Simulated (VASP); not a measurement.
Calculation: PBE GGA, VASP's PBE PAW potentials (set 64) (plane waves; VASP 6.6.1).

VASP input:

**POSCAR**
```
LiCl
1.0
  0.0000000000   2.5700000000   2.5700000000
  2.5700000000   0.0000000000   2.5700000000
  2.5700000000   2.5700000000   0.0000000000
Li Cl
1 1
Direct
  0.0389105058  -0.0389105058  -0.0389105058
  0.5000000000   0.5000000000   0.5000000000
```

INCAR:
```
ALGO  =  Normal   ! blocked Davidson
ENCUT  =  600   ! plane-wave cut-off (eV)
NELM  =  100   ! most electronic steps
LCHARG  =  .FALSE.
LREAL  =  .FALSE.
EDIFF  =  1E-7   ! SCF stop (eV)
ISIF  =  2   ! forces and stress, cell fixed
PREC  =  Accurate
SYSTEM  =  LiCl
GGA  =  PE
ISMEAR  =  0   ! Gaussian
LWAVE  =  .FALSE.
SIGMA  =  0.05   ! width (eV)
LASPH  =  .TRUE.
```

**KPOINTS**
```
Automatic
0
G
 8 8 8
```

POTCAR, in this order: Li_sv Cl (PBE.64 set). Program: vasp_std.

Output of the run:

**OUTCAR**
```
 ion  position               nearest neighbor table
   1  0.039  0.961  0.961-   2 2.37   2 2.58   2 2.58   2 2.58   2 2.58
   2  0.500  0.500  0.500-   1 2.37   1 2.58   1 2.58   1 2.58   1 2.58
  LATTYP: Found a face centered cubic cell.
 ALAT       =     5.1400000000
 Subroutine PRICEL returns:
 Original cell was already a primitive cell.
 Subroutine GETGRP returns: Found  8 space group operations
The static configuration has the point symmetry C_4v.
The dynamic configuration has the point symmetry C_4v.
 Subroutine INISYM returns: Found  8 space group operations
 Subroutine IBZKPT returns following result:
 Found     59 irreducible k-points:

 Following reciprocal coordinates:
            Coordinates               Weight
  0.000000  0.000000  0.000000      1.000000
  0.125000  0.000000  0.000000      8.000000
  0.250000  0.000000  0.000000      8.000000
  0.375000  0.000000  0.000000      8.000000
  0.500000  0.000000  0.000000      4.000000
  0.125000  0.125000  0.000000      4.000000
  0.000000  0.125000  0.125000      2.000000
  0.250000  0.125000  0.000000     16.000000
  0.000000  0.250000  0.125000      8.000000
  0.375000  0.125000  0.000000     16.000000
  0.000000  0.375000  0.125000      8.000000
  0.500000  0.125000  0.000000     16.000000
  0.000000  0.500000  0.125000      8.000000
 -0.375000  0.125000  0.000000     16.000000
  0.000000 -0.375000  0.125000      8.000000
 -0.250000  0.125000  0.000000     16.000000
  0.000000 -0.250000  0.125000      8.000000
 -0.125000  0.125000  0.000000      8.000000
  0.000000 -0.125000  0.125000      4.000000
  0.250000  0.250000  0.000000      4.000000
  0.000000  0.250000  0.250000      2.000000
  0.375000  0.250000  0.000000     16.000000
  0.000000  0.375000  0.250000      8.000000
  0.500000  0.250000  0.000000     16.000000
  0.000000  0.500000  0.250000      8.000000
 -0.375000  0.250000  0.000000     16.000000
  0.000000 -0.375000  0.250000      8.000000
 -0.250000  0.250000  0.000000      8.000000
  0.000000 -0.250000  0.250000      4.000000
  0.375000  0.375000  0.000000      4.000000
  0.000000  0.375000  0.375000      2.000000
  0.500000  0.375000  0.000000     16.000000
  0.000000  0.500000  0.375000      8.000000
 -0.375000  0.375000  0.000000      8.000000
  0.000000 -0.375000  0.375000      4.000000
  0.500000  0.500000  0.000000      2.000000
  0.000000  0.500000  0.500000      1.000000
  0.375000  0.250000  0.125000      8.000000
  0.125000  0.375000  0.250000      8.000000
  0.250000  0.125000  0.375000      8.000000
   k-points           NKPTS =     59   k-points in BZ     NKDIM =     59   number of bands    NBANDS=      9
   number of dos      NEDOS =    301   number of ions     NIONS =      2
   total plane-waves  NPLWV =  27000
   dimension x,y,z NGX =    30 NGY =   30 NGZ =   30
   dimension x,y,z NGXF=    60 NGYF=   60 NGZF=   60
   ions per type =               1   1
   PREC   = accura    normal or accurate (medium, high low for compatibility)
   ISTART =      0    job   : 0-new  1-cont  2-samecut
   ICHARG =      2    charge: 1-file 2-atom 10-const
   ISPIN  =      1    spin polarized calculation?
   LNONCOLLINEAR =      F non collinear calculations
   LSORBIT =      F    spin-orbit coupling
   INIWAV =      1    electr: 0-lowe 1-rand  2-diag
   ENCUT  =  600.0 eV  44.10 Ry    6.64 a.u.   7.26  7.26  7.26*2*pi/ulx,y,z
   NELM   =    100;   NELMIN=  2; NELMDL= -5     # of ELM steps
   EDIFF  = 0.1E-06   stopping-criterion for ELM
   LREAL  =      F    real-space projection
   NLSPLINE    = F    spline interpolate recip. space projectors
   LMAXMIX     =    2 max onsite mixed and CHGCAR
...
```

File OSZICAR:
```
       N       E                     dE             d eps       ncg     rms          rms(c)
DAV:   1     0.482505303182E+02    0.48251E+02   -0.45393E+03  1062   0.111E+03
DAV:   2    -0.480303330407E+01   -0.53054E+02   -0.51065E+02  1447   0.169E+02
DAV:   3    -0.733775283318E+01   -0.25347E+01   -0.25314E+01  1368   0.463E+01
DAV:   4    -0.744086833466E+01   -0.10312E+00   -0.10301E+00  1682   0.785E+00
DAV:   5    -0.744167608094E+01   -0.80775E-03   -0.80773E-03  1381   0.774E-01    0.240E+00
DAV:   6    -0.736539120899E+01    0.76285E-01   -0.19037E-01  1174   0.251E+00    0.172E+00
DAV:   7    -0.736611285432E+01   -0.72165E-03   -0.62915E-02  1526   0.165E+00    0.936E-01
DAV:   8    -0.737056966306E+01   -0.44568E-02   -0.94825E-03  1133   0.861E-01    0.150E-01
DAV:   9    -0.737055496266E+01    0.14700E-04   -0.36726E-04  1511   0.172E-01    0.479E-02
DAV:  10    -0.737063554298E+01   -0.80580E-04   -0.11267E-04  1156   0.968E-02    0.231E-02
DAV:  11    -0.737063850073E+01   -0.29577E-05   -0.98740E-06  1584   0.277E-02    0.718E-03
DAV:  12    -0.737063866671E+01   -0.16598E-06   -0.52288E-07  1210   0.643E-03    0.453E-03
DAV:  13    -0.737063855331E+01    0.11340E-06   -0.20999E-07  1289   0.345E-03    0.748E-04
DAV:  14    -0.737063869035E+01   -0.13704E-06   -0.30143E-08   977   0.160E-03    0.260E-04
DAV:  15    -0.737063867123E+01    0.19124E-07   -0.19747E-09   573   0.471E-04
   1 F= -.73706387E+01 E0= -.73706387E+01  d E =-.577974E-12
```

File OUTCAR:
```
------------------------ aborting loop because EDIFF is reached ----------------------------------------
  FORCE on cell =-STRESS in cart. coord.  units (eV):
  Direction    XX          YY          ZZ          XY          YZ          ZX
  --------------------------------------------------------------------------------------
  Total        0.3604686      0.0003407      0.0003407      0.0000000      0.0000000      0.0000000
  in kB       17.0117382      0.0160784      0.0160784      0.0000000      0.0000000      0.0000000
  external PRESSURE =       5.6812983 kB  Pullay stress =       0.0000000 kB
  volume of cell :       33.95
      direct lattice vectors                 reciprocal lattice vectors
     0.000000000  2.570000000  2.570000000    -0.194552529  0.194552529  0.194552529
     2.570000000  0.000000000  2.570000000     0.194552529 -0.194552529  0.194552529
     2.570000000  2.570000000  0.000000000     0.194552529  0.194552529 -0.194552529
 POSITION                                       TOTAL-FORCE (eV/Angst)
 -----------------------------------------------------------------------------------
      4.94000      2.57000      2.57000         0.178768      0.000000      0.000000
      2.57000      2.57000      2.57000        -0.178768      0.000000      0.000000
 -----------------------------------------------------------------------------------
    total drift:                                0.000292     -0.000000     -0.000000
  FREE ENERGIE OF THE ION-ELECTRON SYSTEM (eV)
  ---------------------------------------------------
  free  energy   TOTEN  =        -7.3706386712 eV

  energy  without entropy=       -7.3706386712  energy(sigma->0) =       -7.37063867
```
(Selected blocks of OUTCAR.)

The compound is LiCl in the rock salt structure. This cell was strained or had an atom moved on purpose.
